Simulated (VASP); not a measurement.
All values below come from PBE GGA, VASP's PBE PAW potentials (set 64) (plane waves; VASP).

A VASP calculation is set up with these files.

File KPOINTS:
```
Automatic mesh
0
Gamma
5 5 5
0.5 0.5 0.5
```

INCAR:
```
# general
SYSTEM  = Bi2Se3
PREC    = Accurate
ENCUT   = 300
LREAL   = .False.
LASPH   = .True.

# electronic loop
EDIFF   = 1E-6
NELM    = 100
ALGO    = Normal
LMAXMIX = 4

# smearing
ISMEAR  = 0
SIGMA   = 0.02

# functional
GGA     = PE

# ions
ISIF    = 2

# output
LWAVE   = .False.
LCHARG  = .False.
```

POSCAR:
```
Bi2Se3
10.0759920
  0.2100678524   0.1212826489   1.0000000000
 -0.2100678524   0.1212826489   1.0000000000
  0.0000000000  -0.2425654963   1.0000000000
Bi Se
2 3
Cartesian
 -0.0000000000  -0.0000000791   1.1953200000
  0.0000000000  -0.0000001194   1.8046800000
  0.0000000000   0.0000000000   0.0000000000
 -0.0000000000  -0.0000000428   0.6471510000
 -0.0000000000  -0.0000001557   2.3528490000
```

POTCAR, in this order: Bi_d Se (PBE.64 set). Program: vasp_std.

The resulting files:

**OSZICAR**
```
       N       E                     dE             d eps       ncg     rms          rms(c)
DAV:   1     0.370672562698E+03    0.37067E+03   -0.17498E+04  1104   0.118E+03
DAV:   2     0.171487638802E+02   -0.35352E+03   -0.34447E+03  1224   0.348E+02
DAV:   3    -0.197968989979E+02   -0.36946E+02   -0.35690E+02  1356   0.129E+02
DAV:   4    -0.210781554586E+02   -0.12813E+01   -0.12725E+01  1288   0.258E+01
DAV:   5    -0.211250058030E+02   -0.46850E-01   -0.46776E-01  1456   0.414E+00    0.504E+00
DAV:   6    -0.201872663730E+02    0.93774E+00   -0.25264E+00  1236   0.871E+00    0.307E+00
DAV:   7    -0.201981145796E+02   -0.10848E-01   -0.42049E-01  1184   0.303E+00    0.163E+00
DAV:   8    -0.202079110869E+02   -0.97965E-02   -0.85704E-02  1392   0.163E+00    0.513E-01
DAV:   9    -0.202067443669E+02    0.11667E-02   -0.15377E-02  1360   0.655E-01    0.182E-01
DAV:  10    -0.202070930643E+02   -0.34870E-03   -0.30216E-03  1196   0.298E-01    0.691E-02
DAV:  11    -0.202072323745E+02   -0.13931E-03   -0.69649E-04  1416   0.138E-01    0.437E-02
DAV:  12    -0.202072552941E+02   -0.22920E-04   -0.11700E-04  1376   0.676E-02    0.148E-02
DAV:  13    -0.202072569933E+02   -0.16991E-05   -0.28796E-05  1336   0.425E-02    0.522E-03
DAV:  14    -0.202072572007E+02   -0.20745E-06   -0.26159E-06  1052   0.982E-03
   1 F= -.20207257E+02 E0= -.20207257E+02  d E =-.381702E-16
```

OUTCAR:
```
------------------------ aborting loop because EDIFF is reached ----------------------------------------
  FORCE on cell =-STRESS in cart. coord.  units (eV):
  Direction    XX          YY          ZZ          XY          YZ          ZX
  --------------------------------------------------------------------------------------
  Total       -1.7408955     -1.7408951     -1.6447711     -0.0000000      0.0000001      0.0000000
  in kB      -17.8365187    -17.8365140    -16.8516665     -0.0000000      0.0000011      0.0000000
  external PRESSURE =     -17.5082331 kB  Pullay stress =       0.0000000 kB
  volume of cell :      156.38
      direct lattice vectors                 reciprocal lattice vectors
     2.116642000  1.222043000 10.075992000     0.236223225  0.136383561  0.033081946
    -2.116642000  1.222043000 10.075992000    -0.236223225  0.136383561  0.033081946
     0.000000000 -2.444088000 10.075992000     0.000000000 -0.272767122  0.033081919
 POSITION                                       TOTAL-FORCE (eV/Angst)
 -----------------------------------------------------------------------------------
      0.00000     -0.00000     12.04403        -0.000000     -0.000000      0.059170
      0.00000     -0.00000     18.18394        -0.000000      0.000000     -0.059170
      0.00000      0.00000      0.00000         0.000000     -0.000000      0.000000
      0.00000     -0.00000      6.52069        -0.000000     -0.000000      0.263640
      0.00000     -0.00000     23.70729        -0.000000      0.000000     -0.263640
 -----------------------------------------------------------------------------------
    total drift:                                0.000000      0.000000     -0.000000
  FREE ENERGIE OF THE ION-ELECTRON SYSTEM (eV)
  ---------------------------------------------------
  free  energy   TOTEN  =       -20.2072572007 eV

  energy  without entropy=      -20.2072572007  energy(sigma->0) =      -20.20725720
```
(Selected blocks of OUTCAR.)

### OUTCAR
```
 val. band max:        3.6562476908   @ k =   0.1000   0.1000   0.1000

 cond. band min:       4.1809724727   @ k =   0.1000   0.1000   0.1000


 Fermi energy:         3.7642938306

 k-point     1 :       0.1000    0.1000    0.1000
  band No.  band energies     occupation
      1     -19.1473      2.00000
      2     -19.1473      2.00000
      3     -19.1464      2.00000
      4     -19.1464      2.00000
      5     -19.1453      2.00000
      6     -19.1430      2.00000
      7     -19.1337      2.00000
      8     -19.1337      2.00000
      9     -19.1316      2.00000
     10     -19.1316      2.00000
     11      -9.9824      2.00000
     12      -9.4341      2.00000
     13      -8.5119      2.00000
     14      -5.6697      2.00000
     15      -4.8427      2.00000
     16       1.8396      2.00000
     17       2.1195      2.00000
     18       2.2110      2.00000
     19       2.2110      2.00000
     20       2.3313      2.00000
     21       2.3313      2.00000
     22       2.8239      2.00000
     23       2.8239      2.00000
     24       3.6562      2.00000
     25       4.1810      0.00000
     26       5.3963      0.00000
     27       5.3963      0.00000
     28       5.9514      0.00000

 k-point     2 :       0.3000    0.1000    0.1000
  band No.  band energies     occupation
      1     -19.1507      2.00000
      2     -19.1493      2.00000
      3     -19.1413      2.00000
      4     -19.1408      2.00000
      5     -19.1399      2.00000
      6     -19.1395      2.00000
      7     -19.1376      2.00000
      8     -19.1352      2.00000
      9     -19.1352      2.00000
     10     -19.1320      2.00000
     11      -9.6504      2.00000
     12      -9.1753      2.00000
     13      -8.3442      2.00000
     14      -5.8847      2.00000
     15      -5.2403      2.00000
     16       0.5561      2.00000
     17       0.9391      2.00000
     18       1.3404      2.00000
     19       1.5548      2.00000
     20       1.9553      2.00000
...
```

At this cut-off the stress carries a Pulay error, which pulls relaxed volumes low. Unless said otherwise, spin-orbit coupling is left out, though it shifts the bands of the heavy elements here. The half-shifted k-mesh leaves out Γ, so the band edges printed are only those of the mesh points, and the gap between them is too wide.

The structure comes from a computed database's Bi2Se3 entry; how it stands against other phases isn't given here. The cell was not relaxed at this level.
